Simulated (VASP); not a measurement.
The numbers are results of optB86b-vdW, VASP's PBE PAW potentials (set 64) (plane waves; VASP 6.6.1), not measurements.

VASP input:

INCAR:
```
SYSTEM = Al
PREC = Accurate
ENCUT = 520
EDIFF = 1E-7
NELM = 100
ALGO = Normal
LREAL = .FALSE.
LASPH = .TRUE.
ISMEAR = 0
SIGMA = 0.05
GGA = MK
PARAM1 = 0.1234
PARAM2 = 1.0
LUSE_VDW = .TRUE.
AGGAC = 0.0
LWAVE = .FALSE.
LCHARG = .FALSE.
LORBIT = 11
ICHARG = 11
```

### KPOINTS
```
k-points along high-symmetry lines
15
Line-mode
Reciprocal
  0.000000   0.000000   0.000000 ! GAMMA
  0.500000   0.000000   0.500000 ! X

  0.500000   0.000000   0.500000 ! X
  0.625000   0.250000   0.625000 ! U

  0.375000   0.375000   0.750000 ! K
  0.000000   0.000000   0.000000 ! GAMMA

  0.000000   0.000000   0.000000 ! GAMMA
  0.500000   0.500000   0.500000 ! L

  0.500000   0.500000   0.500000 ! L
  0.500000   0.250000   0.750000 ! W

  0.500000   0.250000   0.750000 ! W
  0.500000   0.000000   0.500000 ! X
```

### POSCAR
```
Al
1
    0.0000000000     2.0149687065     2.0149687065
    2.0149687065    -0.0000000000     2.0149687065
    2.0149687065     2.0149687065     0.0000000000
Al
1
Direct
  0.0000000000   0.0000000000   0.0000000000
```

POTCAR, in this order: Al (PBE.64 set). Program: vasp_std. Read from the step before: CHGCAR.

What VASP printed:

### OUTCAR
```
 ion  position               nearest neighbor table
   1  0.000  0.000  0.000-
  LATTYP: Found a face centered cubic cell.
 ALAT       =     4.0299374130
 Subroutine PRICEL returns:
 Original cell was already a primitive cell.
 Subroutine GETGRP returns: Found 48 space group operations
The static configuration has the point symmetry O_h .
The dynamic configuration has the point symmetry O_h .
 Subroutine INISYM returns: Found 48 space group operations
   k-points           NKPTS =     90   k-points in BZ     NKDIM =     90   number of bands    NBANDS=      5
   number of dos      NEDOS =    301   number of ions     NIONS =      1
   total plane-waves  NPLWV =  13824
   dimension x,y,z NGX =    24 NGY =   24 NGZ =   24
   dimension x,y,z NGXF=    48 NGYF=   48 NGZF=   48
   ions per type =               1
   PREC   = accura    normal or accurate (medium, high low for compatibility)
   ISTART =      0    job   : 0-new  1-cont  2-samecut
   ICHARG =     11    charge: 1-file 2-atom 10-const
   ISPIN  =      1    spin polarized calculation?
   LNONCOLLINEAR =      F non collinear calculations
   LSORBIT =      F    spin-orbit coupling
   INIWAV =      1    electr: 0-lowe 1-rand  2-diag
   ENCUT  =  520.0 eV  38.22 Ry    6.18 a.u.   5.30  5.30  5.30*2*pi/ulx,y,z
   NELM   =    100;   NELMIN=  2; NELMDL= -5     # of ELM steps
   EDIFF  = 0.1E-06   stopping-criterion for ELM
   LREAL  =      F    real-space projection
   NLSPLINE    = F    spline interpolate recip. space projectors
   LMAXMIX     =    2 max onsite mixed and CHGCAR
   VOSKOWN=      0    Vosko Wilk Nusair interpolation
   EDIFFG = 0.1E-05   stopping-criterion for IOM
   NSW    =      0    number of steps for IOM
   NBLOCK =      1;   KBLOCK =      1    inner block; outer block
   IBRION =     -1    ionic relax: 0-MD 1-quasi-New 2-CG
   NFREE  =      0    steps in history (QN), initial steepest desc. (CG)
   ISIF   =      2    stress and relaxation
   ISYM   =      2    0-nonsym 1-usesym 2-fastsym
   TEIN   =    0.0    initial temperature
   TEBEG  =    0.0;   TEEND  =   0.0 temperature during run
   SMASS  =  -3.00    Nose mass-parameter (am)
   PSTRESS=    0.0 pullay stress
   NELECT =       3.0000    total number of electrons
   EFERMI =   0.00;   METHOD = LEGACY
   ISMEAR =     0;   SIGMA  =   0.05  broadening in eV -4-tet -1-fermi 0-gaus
   IALGO  =     38    algorithm
   LDIAG  =      T    sub-space diagonalisation (order eigenvalues)
   IMIX   =      4    mixing-type and parameters
     AMIX     =   0.40;   BMIX     =  1.00
     AMIX_MAG =   1.60;   BMIX_MAG =  1.00
     AMIN     =   0.10
   GGA     = MK    functional components
   VOSKOWN =     0    Vosko Wilk Nusair interpolation
   LHFCALC =     F    Hartree Fock is set to
   LHFONE  =     F    Hartree Fock one center treatment
   AEXX    =    0.0000 exact exchange contribution
   LUSE_VDW   =     T    switch on vdW DFT
   IVDW    =     0    specifies the selected vdW correction
   LEPSILON=     F    determine dielectric tensor
   LRPA    =     F    only Hartree local field effects (RPA)
  energy-cutoff  :      520.00
  volume of cell :       16.36
      direct lattice vectors                 reciprocal lattice vectors
     0.000000000  2.014968706  2.014968706    -0.248142812  0.248142812  0.248142812
     2.014968706  0.000000000  2.014968706     0.248142812 -0.248142812  0.248142812
     2.014968706  2.014968706  0.000000000     0.248142812  0.248142812 -0.248142812
 k-point     1 :   0.0000 0.0000 0.0000  plane waves:     459
 k-point     2 :   0.0357 0.0000 0.0357  plane waves:     435
 k-point     3 :   0.0714 0.0000 0.0714  plane waves:     435
 k-point     4 :   0.1071 0.0000 0.1071  plane waves:     443
 k-point     5 :   0.1429 0.0000 0.1429  plane waves:     443
 k-point     6 :   0.1786 0.0000 0.1786  plane waves:     447
 k-point     7 :   0.2143 0.0000 0.2143  plane waves:     443
 k-point     8 :   0.2500 0.0000 0.2500  plane waves:     431
 k-point     9 :   0.2857 0.0000 0.2857  plane waves:     444
 k-point    10 :   0.3214 0.0000 0.3214  plane waves:     444
...
```

### OSZICAR
```
       N       E                     dE             d eps       ncg     rms          rms(c)
DAV:   1    -0.450294701134E-01   -0.45029E-01   -0.78315E+02   940   0.304E+02
DAV:   2    -0.212741450302E+01   -0.20824E+01   -0.19195E+01  1080   0.297E+01
DAV:   3    -0.215538730231E+01   -0.27973E-01   -0.27434E-01  1290   0.389E+00
DAV:   4    -0.215548105556E+01   -0.93753E-04   -0.93706E-04  1285   0.226E-01
DAV:   5    -0.215548144900E+01   -0.39344E-06   -0.39306E-06  1280   0.116E-02
DAV:   6    -0.215548145407E+01   -0.50695E-08   -0.53412E-08  1320   0.107E-03
   1 F= -.21554815E+01 E0= -.21544369E+01  d E =-.208904E-02
```

File OUTCAR:
```
 val. band max:        7.1984267500   @ k =   0.5000   0.2500   0.7500

 cond. band min:       7.2410533081   @ k =   0.3214   0.3214   0.6429



 k-point     1 :       0.0000    0.0000    0.0000
  band No.  band energies     occupation
      1      -3.1135      2.00000
      2      20.7026      0.00000
      3      20.7026      0.00000
      4      20.7026      0.00000
      5      22.2602      0.00000

 k-point     2 :       0.0357    0.0000    0.0357
  band No.  band energies     occupation
      1      -3.0670      2.00000
      2      20.1711      0.00000
      3      20.1711      0.00000
      4      20.3487      0.00000
      5      22.1475      0.00000

 k-point     3 :       0.0714    0.0000    0.0714
  band No.  band energies     occupation
      1      -2.9277      2.00000
      2      19.2962      0.00000
      3      19.2962      0.00000
      4      19.5691      0.00000
      5      21.8348      0.00000

 k-point     4 :       0.1071    0.0000    0.1071
  band No.  band energies     occupation
      1      -2.6959      2.00000
      2      18.4263      0.00000
      3      18.4263      0.00000
      4      18.6782      0.00000
      5      21.3807      0.00000

 k-point     5 :       0.1429    0.0000    0.1429
  band No.  band energies     occupation
      1      -2.3720      2.00000
      2      17.6134      0.00000
      3      17.6134      0.00000
      4      17.7978      0.00000
      5      20.8454      0.00000

 k-point     6 :       0.1786    0.0000    0.1786
  band No.  band energies     occupation
      1      -1.9567      2.00000
      2      16.8706      0.00000
      3      16.8706      0.00000
      4      16.9717      0.00000
      5      19.9607      0.00000

 k-point     7 :       0.2143    0.0000    0.2143
  band No.  band energies     occupation
      1      -1.4508      2.00000
      2      16.2029      0.00000
      3      16.2029      0.00000
      4      16.2177      0.00000
...
```

The density is held fixed in this step, so its total energy and stress have no physical meaning. Al is a metal: the printed band edges are only the highest filled and lowest empty levels at the sampled k-points, not the edges of a gap. The occupations come from filling levels along the lines, not on a uniform mesh, so they don't give the true Fermi level either.

The compound is Al in the fcc structure. It was relaxed first.
